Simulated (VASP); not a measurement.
# WO₃: convergence, relaxation of the atoms

WO₃, molecule in box, 4 atoms in the cell. PBE, relaxation of the atoms; PAW potentials O, W_sv (PBE set). VASP 6.6.1.

Wanted: energy within 1 meV/atom; two shortest distances of each atom within 0.01 Å.

POSCAR:
```
WO3
1.0
   11.0000000000      0.0000000000      0.0000000000
    0.0000000000     12.0000000000      0.0000000000
    0.0000000000      0.0000000000     12.0000000000
O W
3 1
Direct
    0.4536800000      0.5269630000      0.6119420000
    0.5623140000      0.4100710000      0.4468700000
    0.4322400000      0.5952660000      0.3928640000
    0.4416380000      0.4766420000      0.4781740000
```

The series start from Force threshold EDIFFG (eV/Å): -0.02; Electronic threshold EDIFF (eV): 1e-6; Relaxation method: conjugate gradient, POTIM 0.5; Mixing and least electronic steps: default. Each series keeps the choices made before it, and each single choice may use up half of a tolerance.

## Force threshold EDIFFG (eV/Å)

| Force threshold EDIFFG (eV/Å) | Energy less reference (meV/atom) | Two shortest distances of each atom, largest deviation (Å) |
|---|---|---|
| -0.1 | 0.4 | 0.002 |
| -0.05 | 0.4 | 0.002 |
| -0.02 | 0.4 | 0.001 |
| -0.01 | 0.4 | 0.000 |
| -0.003 (reference) | 0.0 | 0.000 |

Chosen: -0.1, the loosest value from which every tighter one stays within half of the tolerance.

## Electronic threshold EDIFF (eV)

| Electronic threshold EDIFF (eV) | Energy less reference (meV/atom) | Two shortest distances of each atom, largest deviation (Å) | Time (s) |
|---|---|---|---|
| 0.001 | 0.1 | 0.000 | 41 |
| 0.0001 | 0.2 | 0.000 | 49 |
| 1e-5 | 0.0 | 0.000 | 66 |
| 1e-6 | 0.0 | 0.000 | 82 |
| 1e-7 (reference) | 0.0 | 0.000 | 104 |

Chosen: 0.001.

## Relaxation method

| Relaxation method | Energy less reference (meV/atom) | Two shortest distances of each atom, largest deviation (Å) |
|---|---|---|
| conjugate gradient, POTIM 0.5 | 0.0 | 0.000 |
| conjugate gradient, POTIM 0.2 | 0.0 | 0.001 |
| conjugate gradient, POTIM 1.0 | 0.0 | 0.001 |
| quasi-Newton, POTIM 0.5 | 0.1 | 0.003 |
| quasi-Newton, POTIM 0.3, 10 steps kept | 0.1 | 0.002 |
| quasi-Newton, POTIM 0.5, at least 5 electronic steps | -0.1 | 0.002 |
| damped dynamics, POTIM 0.2, SMASS 0.4 | crashed | crashed |
| damped dynamics, POTIM 0.4, SMASS 0.8 | crashed | crashed |
| velocity quench, POTIM 0.1 | 0.0 | 0.005 |

Chosen: conjugate gradient, POTIM 0.2; it ran faster than the first row here, though the host's load varied.

VASP's message at the runs that stop: internal error in: us.F  at line: 1398 internal ERROR SETYLM_AUG: -38 84 2232 70 -39 83 83 If you are not a developer, you should not encounter this problem. Please submit a bug report.

VASP's message at the runs that stop: internal error in: us.F  at line: 1398 internal ERROR SETYLM_AUG: -74 -7 4141 2 -75 0 -8 If you are not a developer, you should not encounter this problem. Please submit a bug report.

## Mixing and least electronic steps

| Mixing and least electronic steps | Energy less reference (meV/atom) | Two shortest distances of each atom, largest deviation (Å) | SCF iterations |
|---|---|---|---|
| default | 0.0 | 0.000 | 47 |
| MAXMIX 40 | 0.0 | 0.002 | 47 |
| NELMIN 4 | 0.0 | 0.000 | 56 |
| NELMIN 4, MAXMIX 40 | 0.0 | 0.002 | 50 |
| ALGO Fast | 0.1 | 0.002 | 50 |

Chosen: default.

## All choices together

| Input | Energy less reference (meV/atom) | Two shortest distances of each atom, largest deviation (Å) |
|---|---|---|
| program defaults (naive) | 0.6 | 0.003 |
| chosen settings | 0.5 | 0.002 |
| reference settings throughout | 0.0 | 0.000 |

The tolerance is met.

Values of the reference run: Two shortest distances of each atom: 1.74, 1.74, 1.74, 1.74, 1.741, 2.782, 2.782, 2.782 A.

## The input

INCAR:
```
SYSTEM = WO3
PREC = Normal ; ENCUT = 400
EDIFF = 0.001 ; ISMEAR = 0
SIGMA = 0.01 ; ISYM = 0
LREAL = .FALSE. ; LASPH = .TRUE.
NELM = 100 ; ALGO = Normal
LWAVE = .FALSE. ; LCHARG = .FALSE.
IBRION = 2 ; NSW = 150
ISIF = 2 ; EDIFFG = -0.1
POTIM = 0.2 ; KPAR = 1
```

KPOINTS:
```
k-points
0
Gamma
  1 1 1
```

Commands:
```
cat potpaw_PBE.64/O/POTCAR potpaw_PBE.64/W_sv/POTCAR > POTCAR
mpirun -np 4 vasp_gam > vasp.out
```

The naive input happens to agree within the tolerance here, in 38 s.

The chosen input took VASP 6.6.1 22 s on 4 cores (Intel Xeon Platinum 8488C (Sapphire Rapids)), a shared host.

## An input that fails: no relaxation method typed, so the run becomes molecular dynamics without a time step

VASP's message: Fatal error! IBRION=0, but no entry for POTIM on file INCAR. MUST be specified!.

Changes against the starting input:
```
- IBRION = 2
- POTIM = 0.5
```
